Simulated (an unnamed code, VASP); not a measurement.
**Fe (Fe wire along [110], 17 atoms a period) in two plane-wave programs**

Aim: how closely do two programs agree when they are given the same cell, functional and k mesh? Of the first pair: The structure shown is the start of the unnamed-code relaxation below; VASP solves that cell, so the two are compared at the walk's first step.

Program: the unnamed code. Level of theory: plane waves, with VASP 6.6.1 beside it; PBE. Results are calculated unless marked as measured.

## Step 1: Starting point

The cell holds 17 atoms: 17 Fe. Its edges and angles: a = 12.460 Å, b = 14.804 Å, c = 4.002 Å, α = 90.0°, β = 90.0°, γ = 90.0°. Vacuum lies along a and b. The structure's axis is c.

## Step 2: unnamed code: relaxation, PBE

The unnamed code runs on its PAW soft_1 files.

The two programs are compared at the cell with which this relaxation starts, whose forces are those of its first step.

The input, input.yaml:

```yaml
crystal:
  lattice:
    - [12.46, 0.0, 0.0]
    - [0.0, 14.804, 0.0]
    - [0.0, 0.0, 4.0022243815]
  atoms:
    - { symbol: Fe, position: [0.272873194, 0.500015157, 0.0], spin: 2.4 }
    - { symbol: Fe, position: [0.386436597, 0.364841407, 0.0], spin: 2.4 }
    - { symbol: Fe, position: [0.5, 0.229667657, 0.0], spin: 2.4 }
    - { symbol: Fe, position: [0.5, 0.500015157, 0.0], spin: 2.4 }
    - { symbol: Fe, position: [0.613563403, 0.364841407, 0.0], spin: 2.4 }
    - { symbol: Fe, position: [0.727126806, 0.500015157, 0.0], spin: 2.4 }
    - { symbol: Fe, position: [0.272873194, 0.364841407, 0.5], spin: 2.4 }
    - { symbol: Fe, position: [0.272873194, 0.635188907, 0.5], spin: 2.4 }
    - { symbol: Fe, position: [0.386436597, 0.500015157, 0.5], spin: 2.4 }
    - { symbol: Fe, position: [0.5, 0.364841407, 0.5], spin: 2.4 }
    - { symbol: Fe, position: [0.5, 0.635188907, 0.5], spin: 2.4 }
    - { symbol: Fe, position: [0.613563403, 0.500015157, 0.5], spin: 2.4 }
    - { symbol: Fe, position: [0.727126806, 0.364841407, 0.5], spin: 2.4 }
    - { symbol: Fe, position: [0.727126806, 0.635188907, 0.5], spin: 2.4 }
    - { symbol: Fe, position: [0.386436597, 0.635188907, 0.0], spin: 2.4 }
    - { symbol: Fe, position: [0.5, 0.770362656, 0.0], spin: 2.4 }
    - { symbol: Fe, position: [0.613563403, 0.635188907, 0.0], spin: 2.4 }
magnetization:
  spin_polarized: true
kpoints:
  mp_grid: { grid: [1, 1, 20] }
scf:
  occupations: { method: fermi_dirac, width: 0.05 }
hamiltonian:
  xc: pbe
  pseudopotentials: { kind: paw, paw: { folder: soft_1 } }
relax:
  cell: { fix: [a, b, alpha, beta, gamma] }
  max_steps: 45
  f_tol: 0.03
```

Run with:

```sh
dft run input.yaml --threads 4 --pin off --max-ram 16384MiB --backend cpu --events-out ev --progress --plain --runs-dir out
```

Numbers of over 12 decimals in the logs are rounded to 6 here.

What it wrote:

```text
Engine: dft, x86_64-unknown-linux-gnu
Pseudopotentials: kind: paw
Pseudopotential: Fe, paw, valence charge 16, recommended cutoff 420 eV (normal), soft_1/Fe.paw
Functional definition: PBE
  parameter kappa = 0.804
  parameter beta = 0.066725
  exchange = pbe_x(kappa = kappa, mu = beta*pi^2/3)
  correlation = pbe_c(beta = beta)
Crystal: 17 atoms, lattice volume = 738.242 Å³
Basis set: ecut = 420 eV, 14389 PW (Γ), exchange–correlation on 180×200×54 points (8 copies of the dense FFT grid, shifted against one another)
Bands: 188, of which v1, the nominal top of the filled ones, is band 136 counted from 1 (135 counted from 0)
Symmetry: 8 space group operations
Space group: Pmmm (ITA 47), of the structure as read, at distance tolerance 9.0e-5 Å
Magnetic group: BNS 47.249 (UNI 347), of the structure as read, at distance tolerance 9.0e-5 Å
k-points: 11 of 20
Non-local potential: Fe, projectors of the file, l = 0: 3, l = 1: 2, l = 2: 3, l = 3: 1
PAW form: soft (Blöchl's): semilocal exchange-correlation on the pseudo side does not see the compensation charge
PAW one-centre angular grid: Fe, 590 points (default); XC on 64 Gauss nodes
Initial density: superposition of atomic densities (neutral atoms: chi_scale 0, normalization atom)
Starting moments: Σ|m| = 40.8 μB on 17 of 17 sites
Initial wavefunctions: pseudopotential atomic-orbital guess
Functional: x = pbe(κ = 0.804, μ = 0.219515), c = pbe(β = 0.066725)
SCF iter   1: F=—  HF=-76144.287166 eV  |F-HF|=—  |Δ(HF+E_count)|=         —  Δρ=3.96e-2 (↑2.68e-2 ↓3.96e-2)  dr2=6.10e1  dr2_m=5.80e0  M=43.613 μB ∫|m|=43.985 μB  β_m=0.30  ethr=3.10e-3  ⟨swp⟩=7.9  Hψ=19062  notcnv=0  defer=234
Mixer restart at iter 1: flushing history
preconditioner: auto → LDOS  [metal: Δε(μ)=0.001 eV  Ē_g=5.327 eV  σ=0.050 eV  W_gap=0.01  n_scr=160 (ndim 8)  ℏωp=15.9 eV  f_vac=0.573  D(μ)=30.85/eV (n_scr^D=264)]
spin=Collinear: LDOS preconditioning applied to the charge; magnetization (m = ρ↑ − ρ↓) channel mixes plain (no charge-response kernel on spin).
SCF iter   2: F=—  HF=-76138.730238 eV  |F-HF|=—  |Δ(HF+E_count)|=    5.56e0  Δρ=3.08e-2 (↑3.08e-2 ↓2.59e-2)  dr2=1.57e1  dr2_m=4.57e0  M=45.161 μB ∫|m|=45.765 μB  β_m=0.42  ethr=3.10e-3  ⟨swp⟩=3.0  Hψ=7312  notcnv=0  defer=501
SCF iter   3: F=—  HF=-76147.261404 eV  |F-HF|=—  |Δ(HF+E_count)|=    8.53e0  Δρ=1.75e-2 (↑1.03e-2 ↓1.75e-2)  dr2=7.65e-1  dr2_m=1.16e0  M=45.950 μB ∫|m|=46.997 μB  β_m=0.46  ethr=3.10e-3  ⟨swp⟩=3.0  Hψ=7364  notcnv=0  defer=497
SCF iter   4: F=—  HF=-76149.268532 eV  |F-HF|=—  |Δ(HF+E_count)|=    2.01e0  Δρ=9.58e-3 (↑9.58e-3 ↓7.51e-3)  dr2=2.10e-1  dr2_m=4.63e-1  M=46.898 μB ∫|m|=48.269 μB  β_m=0.72  ethr=2.81e-4  ⟨swp⟩=3.0  Hψ=6557  notcnv=0  defer=497
SCF iter   5: F=—  HF=-76150.176496 eV  |F-HF|=—  |Δ(HF+E_count)|=         —  Δρ=4.08e-3 (↑3.64e-3 ↓4.08e-3)  dr2=1.49e-1  dr2_m=6.81e-2  M=47.692 μB ∫|m|=49.500 μB  β_m=0.72  ethr=7.71e-5  ⟨swp⟩=3.6  Hψ=8509  notcnv=0  defer=488
SCF iter   6: F=—  HF=-76150.167759 eV  |F-HF|=—  |Δ(HF+E_count)|=   8.74e-3  Δρ=1.84e-3 (↑1.26e-3 ↓1.84e-3)  dr2=3.64e-2  dr2_m=4.68e-3  M=47.682 μB ∫|m|=49.604 μB  β_m=0.66  ethr=5.48e-5  ⟨swp⟩=2.6  Hψ=7641  notcnv=0  defer=488
SCF iter   7: F=—  HF=-76150.162020 eV  |F-HF|=—  |Δ(HF+E_count)|=   5.74e-3  Δρ=5.73e-4 (↑5.73e-4 ↓5.31e-4)  dr2=3.00e-3  dr2_m=1.19e-3  M=47.723 μB ∫|m|=49.647 μB  β_m=0.72  ethr=1.34e-5  ⟨swp⟩=2.1  Hψ=7242  notcnv=0  defer=488
SCF iter   8: F=—  HF=-76150.165083 eV  |F-HF|=—  |Δ(HF+E_count)|=   3.06e-3  Δρ=3.35e-4 (↑3.33e-4 ↓3.35e-4)  dr2=8.96e-4  dr2_m=5.17e-4  M=47.739 μB ∫|m|=49.668 μB  β_m=0.70  ethr=1.10e-6  ⟨swp⟩=2.6  Hψ=8028  notcnv=0  defer=488
SCF iter   9: F=—  HF=-76150.165198 eV  |F-HF|=—  |Δ(HF+E_count)|=   1.15e-4  Δρ=1.22e-4 (↑1.02e-4 ↓1.22e-4)  dr2=1.50e-4  dr2_m=5.29e-5  M=47.746 μB ∫|m|=49.684 μB  β_m=0.78  ethr=3.29e-7  ⟨swp⟩=2.5  Hψ=6943  notcnv=0  defer=488
[...]
Initial wavefunctions: pseudopotential atomic-orbital guess (no wavefunctions were taken with the density)
[...]
preconditioner: auto → LDOS  [metal: Δε(μ)=0.004 eV  Ē_g=5.146 eV  σ=0.050 eV  W_gap=0.02  n_scr=36 (ndim 8)  ℏωp=16.4 eV  f_vac=0.601  D(μ)=13.21/eV (n_scr^D=68)]
spin=Collinear: LDOS preconditioning applied to the charge; magnetization (m = ρ↑ − ρ↓) channel mixes plain (no charge-response kernel on spin).
[...]
SCF iter   3: F=—  HF=-76151.204376 eV  |F-HF|=—  |Δ(HF+E_count)|=   3.33e-5  Δρ=3.45e-5 (↑3.45e-5 ↓2.35e-5)  dr2=1.60e-5  dr2_m=6.06e-7  M=45.851 μB ∫|m|=47.524 μB  β_m=0.50  ethr=4.78e-8  ⟨swp⟩=2.1  Hψ=5503  notcnv=0  defer=1
SCF iter   4: F=—  HF=-76151.204377 eV  |F-HF|=—  |Δ(HF+E_count)|=   9.78e-7  Δρ=1.98e-5 (↑1.98e-5 ↓1.30e-5)  dr2=5.80e-6  dr2_m=1.07e-6  M=45.853 μB ∫|m|=47.526 μB  β_m=0.49  ethr=5.87e-9  ⟨swp⟩=2.0  Hψ=5981  notcnv=0
SCF iter   5: F=—  HF=-76151.204382 eV  |F-HF|=—  |Δ(HF+E_count)|=   4.42e-6  Δρ=1.01e-5 (↑1.01e-5 ↓9.28e-6)  dr2=2.50e-6  dr2_m=4.25e-7  M=45.853 μB ∫|m|=47.526 μB  β_m=0.71  ethr=2.13e-9  ⟨swp⟩=2.0  Hψ=5472  notcnv=0  defer=1
SCF iter   6: F=—  HF=-76151.204384 eV  |F-HF|=—  |Δ(HF+E_count)|=   2.50e-6  Δρ=5.69e-6 (↑5.69e-6 ↓3.13e-6)  dr2=1.88e-7  dr2_m=9.84e-8  M=45.852 μB ∫|m|=47.525 μB  β_m=0.76  ethr=9.20e-10  ⟨swp⟩=2.0  Hψ=5627  notcnv=0  defer=1
SCF iter   7: F=—  HF=-76151.204384 eV  |F-HF|=—  |Δ(HF+E_count)|=   1.40e-7  Δρ=2.33e-6 (↑2.33e-6 ↓1.10e-6)  dr2=7.80e-8  dr2_m=6.13e-9  M=45.852 μB ∫|m|=47.525 μB  β_m=0.63  ethr=6.90e-11  ⟨swp⟩=2.9  Hψ=7737  notcnv=0  defer=1
SCF iter   8: F=—  HF=-76151.204384 eV  |F-HF|=—  |Δ(HF+E_count)|=   2.69e-8  Δρ=4.92e-7 (↑4.92e-7 ↓3.41e-7)  dr2=1.35e-9  dr2_m=7.83e-10  M=45.852 μB ∫|m|=47.525 μB  β_m=0.67  ethr=2.87e-11  ⟨swp⟩=2.7  Hψ=7215  notcnv=0  defer=1
SCF iter   9: F=—  HF=-76151.204384 eV  |F-HF|=—  |Δ(HF+E_count)|=   1.87e-8  Δρ=3.06e-7 (↑3.06e-7 ↓1.35e-7)  dr2=5.21e-10  dr2_m=2.31e-10  M=45.852 μB ∫|m|=47.525 μB  β_m=0.67  ethr=1.00e-12  ⟨swp⟩=3.9  Hψ=8155  notcnv=0  defer=1
SCF iter  10: F=—  HF=-76151.204384 eV  |F-HF|=—  |Δ(HF+E_count)|=  8.00e-10  Δρ=1.44e-7 (↑1.44e-7 ↓1.04e-7)  dr2=5.12e-11  dr2_m=8.23e-11  M=45.852 μB ∫|m|=47.525 μB  β_m=0.82  ethr=1.00e-12  ⟨swp⟩=2.0  Hψ=5076  notcnv=0  defer=1
SCF iter  11: F=—  HF=-76151.204384 eV  |F-HF|=—  |Δ(HF+E_count)|=  3.20e-10  Δρ=4.74e-8 (↑4.74e-8 ↓2.59e-8)  dr2=1.37e-11  dr2_m=6.33e-12  M=45.852 μB ∫|m|=47.525 μB  β_m=0.91  ethr=1.00e-12  ⟨swp⟩=2.0  Hψ=5044  notcnv=0  defer=1
SCF iter  12: F=-76151.204384 eV  HF=-76151.204384 eV  |F-HF|=1.16e-10  |Δ(HF+E_count)|=  8.73e-11  Δρ=3.85e-8 (↑2.70e-8 ↓3.85e-8)  dr2=2.12e-11  dr2_m=2.40e-12  M=45.852 μB ∫|m|=47.525 μB  ethr=1.00e-12  ⟨swp⟩=3.0  Hψ=12694  notcnv=0
SCF 7 converged in 12 iterations: F = -76151.204384 eV  dr2 = 2.12e-11
relax step   7: F+E_penalty+E_count = -76151.20438435 eV  Δ(F+E_penalty+E_count) = +1.599e-2 eV  max|allowed force component| = 1.843e-2 eV/Å  Δτ_max = 0.0000 Å  P = -0.003 GPa  Ω = 696.646 Å³  fix = [a, b, alpha, beta, gamma]  reactions: a -0.073, b +0.029 GPa  stress off target by 3.42e-2 GPa on what of the cell is left free  SCF on the basis re-selected at this cell (its energy is not comparable with the rows above)  (12 SCF iters)
basis re-selected at this cell: Δ(F+E_penalty+E_count) = +1.599e-2 eV, ΔP = +0.009 GPa vs the last step (what re-selecting the basis moved, of the pressure what is left beyond the Pulay correction that the steps carried, after the strain that the cell walked since its last selection, with what the two solves' SCF thresholds leave and, on support functions, any second-order correction that the steps lacked; it is no m [...]
SCF converged after 12 iterations
Magnetization: 45.8523 μB (158.9261 up, 113.0739 down)
Absolute magnetization: 47.5305 μB (∫|ρ↑−ρ↓|, with the PAW one-centre terms)
Spin contamination: 0.7601 ħ² per cell (⟨S²⟩ above its minimum at these occupations)
Per-site moments (μB) at R_I (Å): [(2.777617, 1.021902), (2.458251, 0.968642), (2.921824, 0.968642), (2.381618, 0.977002), (2.458251, 0.968642), (2.777617, 1.021902), (2.792278, 0.958053), (2.792278, 0.958053), (2.257895, 0.958053), (2.506849, 0.996433), (2.506849, 0.996433), (2.257895, 0.958053), (2.792278, 0.958053), (2.792278, 0.958053), (2.458251, 0.968642), (2.921824, 0.968642), (2.458251, 0.968642)]
Free energy (F): -76151.204384 eV
Harris-Foulkes:  -76151.204384 eV  (|F-HF|=1.16e-10)
Internal energy: -76151.092694 eV  (E = F + TS)
E sigma→0 (E₀):  -76151.148539 eV
Entropy (-TS):   -0.111691 eV (-6.570 meV/atom)
Fermi energy:    2.517619 eV
--- Per-component energies (eV) ---
  E_band       = -7937.905442
  E_kinetic    = 5597.799646
  E_local      = -216108.404425  (includes V_loc(G=0)·N_el)
  E_nonlocal   = 4985.077564
  E_hartree    = 102784.673526
  E_xc         = -1852.928436
  E_vxc        = -2377.595192  (∫ρ·V_xc dr)
  E_paw        = -23537.461810  (= ΣΔE_a)
  E_vpaw       = -5604.112326  (= ΣTr[D̂ρ^β])
  E_aug_tail   = -0.017160  (compensation charges beyond the density's cutoff)
  E_ewald      = 51980.168400
  E_smearing   = -0.111691  (= −TS)
  E_closure    = -0.000000  (closes the sum)
  Σ components = -76151.204384   (vs F -76151.204384, Δ=0.00e0)
--- Forces (eV/Å), atoms counted from 1 ---
  atom   1  Fe    -0.00895300    -0.00000000    -0.00000000
  atom   2  Fe    -0.01434944    -0.00812487    -0.00000000
  atom   3  Fe    -0.00000000    -0.00856691    -0.00000000
  atom   4  Fe     0.00000000     0.00000000     0.00000000
  atom   5  Fe     0.01434944    -0.00812487     0.00000000
  atom   6  Fe     0.00895300     0.00000000     0.00000000
  atom   7  Fe     0.00704069     0.00309672     0.00000000
  atom   8  Fe     0.00704069    -0.00309672     0.00000000
  atom   9  Fe    -0.01843411    -0.00000000    -0.00000000
  atom  10  Fe    -0.00000000    -0.00233637    -0.00000000
  atom  11  Fe     0.00000000     0.00233637     0.00000000
  atom  12  Fe     0.01843411     0.00000000     0.00000000
  atom  13  Fe    -0.00704069     0.00309672    -0.00000000
  atom  14  Fe    -0.00704069    -0.00309672    -0.00000000
  atom  15  Fe    -0.01434944     0.00812487    -0.00000000
  atom  16  Fe     0.00000000     0.00856691     0.00000000
  atom  17  Fe     0.01434944     0.00812487     0.00000000
  max |Σ_I F_I| component: 8.67e-18 eV/Å
--- Stress (GPa, compression-positive) ---
       -0.073383      -0.000000      -0.000000
       -0.000000       0.028775       0.000000
       -0.000000       0.000000       0.034221
  P = ⅓ Tr σ = -0.0035 GPa (-0.035 kbar)
--- Relaxed structure (6 steps of the walk, 6 accepted, 1 SCFs on fresh bases) ---
  F+E_penalty+E_count = -76151.20438435 eV   max|allowed force component| = 1.843e-2 eV/Å   (the final SCF, on the basis selected at the relaxed cell)
  cell:  # Å, volume = 696.6457 Å³
    - [12.46, 0, 0]
    - [0, 14.804, 0]
    - [0, 0, 3.776720]
  atoms:
    - { symbol: Fe, position: [0.256568, 0.500015, 0] }
    - { symbol: Fe, position: [0.379669, 0.367770, 0] }
    - { symbol: Fe, position: [0.5, 0.245691, 0] }
    - { symbol: Fe, position: [0.5, 0.500015, 0] }
    - { symbol: Fe, position: [0.620331, 0.367770, 0] }
    - { symbol: Fe, position: [0.743432, 0.500015, 0.0] }
    - { symbol: Fe, position: [0.259866, 0.383936, 0.500000] }
    - { symbol: Fe, position: [0.259866, 0.616095, 0.500000] }
    - { symbol: Fe, position: [0.385262, 0.500015, 0.500000] }
    - { symbol: Fe, position: [0.5, 0.357929, 0.500000] }
    - { symbol: Fe, position: [0.5, 0.642101, 0.500000] }
    - { symbol: Fe, position: [0.614738, 0.500015, 0.500000] }
    - { symbol: Fe, position: [0.740134, 0.383936, 0.500000] }
    - { symbol: Fe, position: [0.740134, 0.616095, 0.500000] }
    - { symbol: Fe, position: [0.379669, 0.632260, 0] }
    - { symbol: Fe, position: [0.5, 0.754339, 0] }
    - { symbol: Fe, position: [0.620331, 0.632260, 0] }
```

Wall time 9.2 min (4 threads of Intel Xeon Platinum 8259CL at 2.50GHz (Skylake/Cascade Lake), shared host); peak memory 4 GiB.

[end of part 1 of 3]

[Lines on the potential files, build, host, timing and source positions are cut from VASP's logs without a mark.]

[Logs are printed without paths, hosts, clocks, repeated set-up lines and the standing remarks that a program may print on its own settings, such as how far it seeks lower states.]

[Hosts, paths, dates, database ids (printed as entryN), source tags and the programs' standing remarks are cut or masked in the printed files.]

[VASP runs that did not converge can be left out without a line of their own.]
